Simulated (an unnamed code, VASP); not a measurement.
## ZrN (ZrN strained to the junction's net): VASP beside the unnamed code

Wanted: the spread between two codes on one cell, functional and k mesh. The cell is generated by rule, not measured, and may not be a known phase. The structure shown is the end of the unnamed-code relaxation below.

Main program and level: unnamed code; plane waves, with VASP 6.6.1 beside it; PBE.

## 1. The structure

Symmetry: R-3m, No. 166, trigonal system. Conventional cell: a = 3.274 Å, b = 3.274 Å, c = 7.909 Å, α = 90.00°, β = 90.00°, γ = 120.00°. Zr has 6 N at 2.30 Å nearest. N has 6 Zr at 2.30 Å nearest. Farther neighbours and most contacts between anions are not listed.

## 2. The unnamed code: relaxation, PBE

The unnamed code runs on its default PAW (the set named soft_2) files.

This run makes the geometry at which the two programs are then compared.

Input file input.yaml:

```yaml
crystal:
  lattice:
    - [3.274, 0.0, 0.0]
    - [-1.637, 2.835367172, 0.0]
    - [0.0, 0.0, 7.9308967227]
  atoms:
    - { symbol: Zr, position: [0.0, 0.0, 0.0] }
    - { symbol: "N", position: [0.3333333333, 0.6666666667, 0.1666666667] }
    - { symbol: Zr, position: [0.6666666667, 0.3333333333, 0.3333333333] }
    - { symbol: "N", position: [0.0, 0.0, 0.5] }
    - { symbol: Zr, position: [0.3333333333, 0.6666666667, 0.6666666667] }
    - { symbol: "N", position: [0.6666666667, 0.3333333333, 0.8333333333] }
kpoints:
  mp_grid: { grid: [12, 12, 4] }
scf:
  occupations: { method: fermi_dirac, width: 0.1 }
  max_iter: 150
hamiltonian:
  xc: pbe
relax:
  f_tol: 0.01
  max_steps: 40
  cell: { fix: [a, b, angles] }
```

Started as:

```console
$ dft run input.yaml --threads 4 --pin off --max-ram 10240MiB --backend cpu --events-out ev --progress --plain --runs-dir out
```

Numbers of over 12 decimals in the logs are rounded to 6 here.

Output:

```text
Engine: dft, aarch64-unknown-linux-gnu
Pseudopotentials: kind: paw
Pseudopotential: Zr, paw, valence charge 12, recommended cutoff 420 eV (normal), Zr.paw
Pseudopotential: N, paw, valence charge 5, recommended cutoff 420 eV (normal), N.paw
Functional definition: PBE
  parameter kappa = 0.804
  parameter beta = 0.066725
  exchange = pbe_x(kappa = kappa, mu = beta*pi^2/3)
  correlation = pbe_c(beta = beta)
Crystal: 6 atoms, lattice volume = 73.622 Å³
Basis set: ecut = 420 eV, 1479 PW (Γ), exchange–correlation on 48×48×108 points (8 copies of the dense FFT grid, shifted against one another)
Bands: 32, of which v1, the nominal top of the filled ones, is band 26 counted from 1 (25 counted from 0)
Symmetry: 36 space group operations
Space group: R-3m (ITA 166), of the structure as read, at distance tolerance 4.2e-5 Å
k-points: 69 of 576
Non-local potential: Zr, projectors of the file, l = 0: 3, l = 1: 2, l = 2: 2, l = 3: 2
Non-local potential: N, projectors of the file, l = 0: 2, l = 1: 2, l = 2: 1
PAW form: soft (Blöchl's): semilocal exchange-correlation on the pseudo side does not see the compensation charge
PAW one-centre angular grid: Zr, 590 points (default); XC on 64 Gauss nodes
PAW one-centre angular grid: N, 110 points (default); XC on 64 Gauss nodes
Initial density: superposition of atomic densities (neutral atoms: chi_scale 0, normalization atom), corrected by the library's trained network
Initial wavefunctions: pseudopotential atomic-orbital guess
Functional: x = pbe(κ = 0.804, μ = 0.219515), c = pbe(β = 0.066725)
SCF iter   1: F=—  HF=-13713.958615 eV  |F-HF|=—  |Δ(HF+E_count)|=         —  Δρ=1.26e-3  dr2=1.33e-3  ethr=1.77e-3  ⟨swp⟩=4.7  Hψ=8363  notcnv=0
preconditioner: auto → Kerker (q_TF=auto, 2.566 Å⁻¹)  [metal: Δε(μ)=0.050 eV  Ē_g=17.350 eV  σ=0.100 eV  W_gap=0.12  n_scr=24 (ndim 8)  ℏωp=29.0 eV  f_vac=0.000  D(μ)=1.88/eV (n_scr^D=4)]
SCF iter   2: F=—  HF=-13713.956664 eV  |F-HF|=—  |Δ(HF+E_count)|=   1.95e-3  Δρ=4.72e-4  dr2=1.15e-4  ethr=2.61e-6  ⟨swp⟩=2.0  Hψ=4520  notcnv=0
SCF iter   3: F=—  HF=-13713.956726 eV  |F-HF|=—  |Δ(HF+E_count)|=   6.22e-5  Δρ=2.35e-4  dr2=3.12e-5  ethr=2.25e-7  ⟨swp⟩=2.1  Hψ=3669  notcnv=0
SCF iter   4: F=—  HF=-13713.956726 eV  |F-HF|=—  |Δ(HF+E_count)|=   4.37e-7  Δρ=3.88e-5  dr2=6.50e-7  ethr=6.11e-8  ⟨swp⟩=2.0  Hψ=3739  notcnv=0
iter 5 did not close the SCF: its close was put off for the readings that it lacked (scf_convergence_deferred on its scf_iter line)
SCF iter   5: F=-13713.956727 eV  HF=-13713.956727 eV  |F-HF|=4.21e-8  |Δ(HF+E_count)|=   2.75e-7  Δρ=9.89e-6  dr2=7.00e-8  ethr=1.27e-9  ⟨swp⟩=2.4  Hψ=3887  notcnv=0
SCF iter   6: F=-13713.956727 eV  HF=-13713.956727 eV  |F-HF|=2.06e-10  |Δ(HF+E_count)|=   1.18e-8  Δρ=2.58e-6  dr2=2.95e-9  ethr=1.37e-10  ⟨swp⟩=2.0  Hψ=7187  notcnv=0
SCF 1 converged in 6 iterations: F = -13713.956727 eV  dr2 = 2.95e-9
  greatest PAW one-centre occupation: 0.995 electrons in one spin orbital (limit 2), on the Zr atom at site 4 (counted from 0), in its partial waves of l = 0
relax step   1: F+E_penalty+E_count = -13713.95672664 eV  Δ(F+E_penalty+E_count) = +0.000e0 eV  max|allowed force component| = 2.156e-27 eV/Å  Δτ_max = 0.0000 Å  P = -2.853 GPa  Ω = 73.622 Å³  fix = [a, b, alpha, beta, gamma]  reactions: a -3.711, b -3.711 GPa  (6 SCF iters, dr2 threshold 1.00e-7 eV, accepted)
[...]
relax step   2: F+E_penalty+E_count = -13713.95754007 eV  Δ(F+E_penalty+E_count) = -8.134e-4 eV  max|allowed force component| = 5.548e-26 eV/Å  Δτ_max = 0.0000 Å  P = -1.414 GPa  Ω = 73.187 Å³  energy of the carried Pulay correction = +9.854e-4 eV  fix = [a, b, alpha, beta, gamma]  (4 SCF iters, dr2 threshold 6.00e-7 eV, rejected (line search))
[...]
relax step   3: F+E_penalty+E_count = -13713.95792663 eV  Δ(F+E_penalty+E_count) = -1.200e-3 eV  max|allowed force component| = 4.464e-29 eV/Å  Δτ_max = 0.0000 Å  P = -2.179 GPa  Ω = 73.417 Å³  energy of the carried Pulay correction = +4.644e-4 eV  fix = [a, b, alpha, beta, gamma]  reactions: a -3.265, b -3.265 GPa  (7 SCF iters, accepted)
[...]
relax step   4: F+E_penalty+E_count = -13713.95748168 eV  Δ(F+E_penalty+E_count) = +4.450e-4 eV  max|allowed force component| = 3.545e-28 eV/Å  Δτ_max = 0.0000 Å  P = -2.189 GPa  Ω = 73.417 Å³  fix = [a, b, alpha, beta, gamma]  reactions: a -3.271, b -3.271 GPa  stress off target by 2.42e-2 GPa on what of the cell is left free  SCF on the basis re-selected at this cell (its energy is not comparable with the rows above)  (4 SCF iters)
basis re-selected at this cell: Δ(F+E_penalty+E_count) = +4.450e-4 eV, ΔP = -0.010 GPa vs the last step (what re-selecting the basis moved, of the pressure what is left beyond the Pulay correction that the steps carried, after the strain that the cell walked since its last selection, with what the two solves' SCF thresholds leave and, on support functions, any second-order correction that the steps lacked; it is no m [...]
SCF converged after 4 iterations
Free energy (F): -13713.957482 eV
Harris-Foulkes:  -13713.957482 eV  (|F-HF|=3.64e-12)
Internal energy: -13713.894792 eV  (E = F + TS)
E sigma→0 (E₀):  -13713.926137 eV
Entropy (-TS):   -0.062689 eV (-10.448 meV/atom)
Fermi energy:    17.387641 eV
--- Per-component energies (eV) ---
  E_band       = -92.394176
  E_kinetic    = 1399.505299
  E_local      = -1895.350967  (includes V_loc(G=0)·N_el)
  E_nonlocal   = 369.374103
  E_hartree    = 569.880746
  E_xc         = -671.914099
  E_vxc        = -811.042040  (∫ρ·V_xc dr)
  E_paw        = -9241.073704  (= ΣΔE_a)
  E_vpaw       = -294.642365  (= ΣTr[D̂ρ^β])
  E_aug_tail   = 0.000343  (compensation charges beyond the density's cutoff)
  E_ewald      = -4244.316513
  E_smearing   = -0.062689  (= −TS)
  E_closure    = -0.000000  (closes the sum)
  Σ components = -13713.957482   (vs F -13713.957482, Δ=0.00e0)
--- Forces (eV/Å), atoms counted from 1 ---
  atom   1  Zr     0.00000000     0.00000000     0.00000000
  atom   2  N      0.00000000     0.00000000     0.00000000
  atom   3  Zr    -0.00000000     0.00000000    -0.00000000
  atom   4  N      0.00000000    -0.00000000     0.00000000
  atom   5  Zr     0.00000000     0.00000000     0.00000000
  atom   6  N     -0.00000000    -0.00000000    -0.00000000
  max |Σ_I F_I| component: 1.74e-28 eV/Å
--- Stress (GPa, compression-positive) ---
       -3.271049       0.000000      -0.000000
        0.000000      -3.271049       0.000000
       -0.000000       0.000000      -0.024200
  P = ⅓ Tr σ = -2.1888 GPa (-21.888 kbar)
--- Relaxed structure (3 steps of the walk, 2 accepted, 1 SCFs on fresh bases) ---
  F+E_penalty+E_count = -13713.95748168 eV   max|allowed force component| = 3.545e-28 eV/Å   (the final SCF, on the basis selected at the relaxed cell)
  cell:  # Å, volume = 73.4170 Å³
    - [3.274000, 0, 0]
    - [-1.637000, 2.835367, 0]
    - [0, 0, 7.908762]
  atoms:
    - { symbol: Zr, position: [0, 0, 0] }
    - { symbol: N, position: [0.333333, 0.666667, 0.166667] }
    - { symbol: Zr, position: [0.666667, 0.333333, 0.333333] }
    - { symbol: N, position: [0, 0, 0.5] }
    - { symbol: Zr, position: [0.333333, 0.666667, 0.666667] }
    - { symbol: N, position: [0.666667, 0.333333, 0.833333] }
```

It took 13 s on 4 threads of Arm Neoverse N1, shared host; peak memory 0.47 GiB.

In the SCF lines HF is the Harris–Foulkes energy and dr2 the Hartree energy of the density residual, in eV; the loop may stop once dr2 is under the threshold and the program's other checks hold. Hψ counts applications of the Hamiltonian.

## 3. VASP: single point, PBE

The same cell, functional, mesh and smearing now go to VASP, with its own data sets.

Lines of VASP's logs that name or quote its potential files are left out.

Input file INCAR:

```
SYSTEM = ZrN
PREC = Accurate
ENCUT = 600
EDIFF = 1E-06
NELM = 120
ISMEAR = -1
SIGMA = 0.1
LREAL = .FALSE.
ALGO = Normal
GGA = PE
NBANDS = 31
LASPH = .TRUE.
LORBIT = 11
LWAVE = .FALSE.
LCHARG = .FALSE.
ISIF = 2
GGA_COMPAT = .FALSE.
KPAR = 2
```

Input file POSCAR:

```
ZrN
1.0
    3.2740000000      0.0000000000      0.0000000000
   -1.6370000000      2.8353671720      0.0000000000
    0.0000000000      0.0000000000      7.9087618059
Zr N
3 3
Direct
    0.0000000000      0.0000000000      0.0000000000
    0.6666666667      0.3333333333      0.3333333333
    0.3333333333      0.6666666667      0.6666666667
    0.3333333333      0.6666666667      0.1666666667
    0.0000000000      0.0000000000      0.5000000000
    0.6666666667      0.3333333333      0.8333333333
```

Input file KPOINTS:

```
Automatic mesh
0
Gamma
12 12 4
0 0 0
```

The projector-augmented-wave data sets are Zr_sv and N (PBE family, release 64).

Started as:

```console
$ mpirun -np 2 vasp_std
```

Output:

```text
[banner, memory and clock lines left out]
running    2 mpi-ranks, on    1 nodes
 distrk:  each k-point on    1 cores,    2 groups
 distr:  one band on    1 cores,    1 groups

 POSCAR found type information on POSCAR ZrN
 POSCAR found :  2 types and       6 ions
 LDA part: xc-table for (Slater+PW92), standard interpolation
 POSCAR, INCAR and KPOINTS ok, starting setup
 FFT: planning ... GRIDC
 FFT: planning ... GRID_SOFT
 FFT: planning ... GRID
 WAVECAR not read
 entering main loop
       N       E                     dE             d eps       ncg     rms          rms(c)
DAV:   1     0.541743123045E+03    0.54174E+03   -0.30710E+04  4278   0.187E+03
DAV:   2    -0.232966693369E+02   -0.56504E+03   -0.55040E+03  5088   0.501E+02
DAV:   3    -0.692653033507E+02   -0.45969E+02   -0.45457E+02  6718   0.127E+02
DAV:   4    -0.715116107480E+02   -0.22463E+01   -0.22438E+01  6364   0.241E+01
DAV:   5    -0.715657125385E+02   -0.54102E-01   -0.54094E-01  5920   0.369E+00    0.365E+01
DAV:   6    -0.612479488340E+02    0.10318E+02   -0.65681E+01  4965   0.402E+01    0.156E+01
DAV:   7    -0.611812178980E+02    0.66731E-01   -0.59729E+00  6694   0.110E+01    0.895E+00
DAV:   8    -0.611552101289E+02    0.26008E-01   -0.36622E-01  5132   0.395E+00    0.953E-01
DAV:   9    -0.611448374054E+02    0.10373E-01   -0.13514E-01  6191   0.150E+00    0.657E-01
DAV:  10    -0.611441832868E+02    0.65412E-03   -0.17528E-02  5403   0.876E-01    0.159E-01
DAV:  11    -0.611442676478E+02   -0.84361E-04   -0.67329E-04  6481   0.196E-01    0.491E-02
DAV:  12    -0.611442440910E+02    0.23557E-04   -0.47006E-05  5914   0.408E-02    0.877E-03
DAV:  13    -0.611442446097E+02   -0.51870E-06   -0.21569E-06  4089   0.104E-02
   1 F= -.61144245E+02 E0= -.61112918E+02  d E =-.626532E-01
```

Hardware: 2 MPI ranks of Intel Xeon Platinum 8488C (Sapphire Rapids), shared host.

From OUTCAR (step 3):

```text
ion  position               nearest neighbor table
   1  0.000  0.000  0.000-   4 2.30   6 2.30   6 2.30   4 2.30   6 2.30   4 2.30   2 3.24   3 3.24
                             3 3.24   2 3.24   2 3.24   3 3.24
   2  0.667  0.333  0.333-   4 2.30   4 2.30   5 2.30   4 2.30   5 2.30   5 2.30   1 3.24   1 3.24
                             1 3.24   3 3.24   3 3.24   3 3.24
   3  0.333  0.667  0.667-   6 2.30   6 2.30   5 2.30   6 2.30   5 2.30   5 2.30   1 3.24   1 3.24
                             1 3.24   2 3.24   2 3.24   2 3.24
   4  0.333  0.667  0.167-   2 2.30   2 2.30   1 2.30   2 2.30   1 2.30   1 2.30
   5  0.000  0.000  0.500-   2 2.30   3 2.30   2 2.30   3 2.30   2 2.30   3 2.30
   6  0.667  0.333  0.833-   3 2.30   3 2.30   1 2.30   3 2.30   1 2.30   1 2.30

  LATTYP: Found a hexagonal cell.
 ALAT       =     3.2740000000
 C/A-ratio  =     2.4156266970

 Subroutine GETGRP returns: Found 12 space group operations
 (whereof 12 operations were pure point group operations)

The static configuration has the point symmetry D_3d.

 Found     69 irreducible k-points:

   k-points           NKPTS =     69   k-points in BZ     NKDIM =     69   number of bands    NBANDS=     31

   dimension x,y,z NGX =    28 NGY =   28 NGZ =   64
   dimension x,y,z NGXF=    56 NGYF=   56 NGZF=  128

   ENCUT  =  600.0 eV  44.10 Ry    6.64 a.u.   6.54  6.54 15.80*2*pi/ulx,y,z

   NELECT =      51.0000    total number of electrons

 k-points in reciprocal lattice and weights: Automatic mesh
   0.00000000  0.00000000  0.00000000       0.002
   0.08333333 -0.00000000  0.00000000       0.010
   0.16666667 -0.00000000  0.00000000       0.010
   0.25000000 -0.00000000  0.00000000       0.010
   0.33333333 -0.00000000  0.00000000       0.010
   0.41666667 -0.00000000  0.00000000       0.010
   0.50000000 -0.00000000  0.00000000       0.005
   0.08333333  0.08333333  0.00000000       0.010
   0.16666667  0.08333333  0.00000000       0.021
[...]
0.33333333  0.25000000  0.50000000       0.021
   0.33333333  0.33333333  0.50000000       0.003

 average (electrostatic) potential at core
       1 -72.6079       2 -72.6079       3 -72.6079       4 -57.7669       5 -57.7669
       6 -57.7669

 E-fermi :  11.7643

 k-point     1 :       0.0000    0.0000    0.0000
  band No.  band energies     occupation
    ...
     23       9.1120      2.00000
     24       9.1794      2.00000
     25      11.3119      1.97855
     26      11.3119      1.97855
     27      11.4983      1.86931
     28      13.1072      0.00000
     29      13.1072      0.00000
     30      13.3207      0.00000
     31      13.3208      0.00000

 k-point     2 :       0.0833   -0.0000    0.0000
  band No.  band energies     occupation
    ...
     23       8.8407      2.00000
     24       8.8586      2.00000
     25      11.3616      1.96498
     26      11.6003      1.67527
     27      11.7328      1.15622
     28      12.3143      0.00814
     29      12.8517      0.00004
     30      13.3441      0.00000
     31      13.5782      0.00000

 k-point     3 :       0.1667   -0.0000    0.0000
  band No.  band energies     occupation
    ...
     22       7.3744      2.00000
     23       8.1923      2.00000
     24       8.2881      2.00000
     25      11.2633      1.98675
     26      11.3851      1.95591
     27      12.2570      0.01439
     28      12.3281      0.00710
     29      12.9531      0.00001
     30      13.2624      0.00000
     31      14.2674      0.00000

  Total       -1.4353547     -1.4353547      0.0506625      0.0000000     -0.0000000     -0.0000000
  in kB      -31.3237211    -31.3237211      1.1056067      0.0000000     -0.0000000     -0.0000000
  external PRESSURE =     -20.5139452 kB  Pullay stress =       0.0000000 kB

  energy-cutoff  :      600.00
  volume of cell :       73.42
      direct lattice vectors                 reciprocal lattice vectors
     3.274000000  0.000000000  0.000000000     0.305436775  0.176344004  0.000000000
    -1.637000000  2.835367172  0.000000000     0.000000000  0.352688008  0.000000000
     0.000000000  0.000000000  7.908761806     0.000000000  0.000000000  0.126442043

 POSITION                                       TOTAL-FORCE (eV/Angst)
 -----------------------------------------------------------------------------------
      0.00000      0.00000      0.00000         0.000000     -0.000000      0.000000
      1.63700      0.94512      2.63625        -0.000000      0.000000     -0.000000
     -0.00000      1.89024      5.27251         0.000000     -0.000000      0.000000
     -0.00000      1.89024      1.31813         0.000000     -0.000000      0.000000
      0.00000      0.00000      3.95438        -0.000000     -0.000000      0.000000
      1.63700      0.94512      6.59063         0.000000     -0.000000     -0.000000
 -----------------------------------------------------------------------------------
    total drift:                               -0.000000      0.000000      0.000000

  FREE ENERGIE OF THE ION-ELECTRON SYSTEM (eV)
  ---------------------------------------------------
  free  energy   TOTEN  =       -61.1442446097 eV

  energy  without entropy=      -61.0815913812  energy(sigma->0) =      -61.11291800

 total charge
# of ion       s       p       d       tot
------------------------------------------
    1        2.158   6.027   1.652   9.837
    2        2.158   6.027   1.652   9.837
    3        2.158   6.027   1.652   9.837
    4        1.238   2.457   0.000   3.695
    5        1.238   2.457   0.000   3.695
    6        1.238   2.457   0.000   3.695
--------------------------------------------------
tot         10.188  25.450   4.957  40.595

[... 3 further parts left out ...]
```

The run ends at a pressure of -2.05 GPa.

## 4. Side by side

Known differences besides the potentials themselves: the cutoff is 420 eV in the unnamed code and 600 eV in VASP; the unnamed code's pressure holds a Pulay correction, VASP's none. Total energies have different zeros and are not compared.

Compared:

```tsv
quantity	unnamed code	VASP	difference
pressure (GPa)	-2.19	-2.05	-0.14
```

## 5. What came out

| Property | Result |
| --- | --- |
| difference in pressure (single point, PBE) | -0.14 GPa |

The difference in pressure is -0.14 GPa (single point, PBE), within the 1 GPa picked in this series as the mark of a large difference. How closely two codes agree says nothing of how well the functional describes the real material.

[Lines on the potential files, build, host, timing and source positions are cut from VASP's logs without a mark.]

[Logs are printed without paths, hosts, clocks, repeated set-up lines and the standing remarks that a program may print on its own settings, such as how far it seeks lower states.]

[Hosts, paths, dates, database ids (printed as entryN), source tags and the programs' standing remarks are cut or masked in the printed files.]

[VASP runs that did not converge can be left out without a line of their own.]
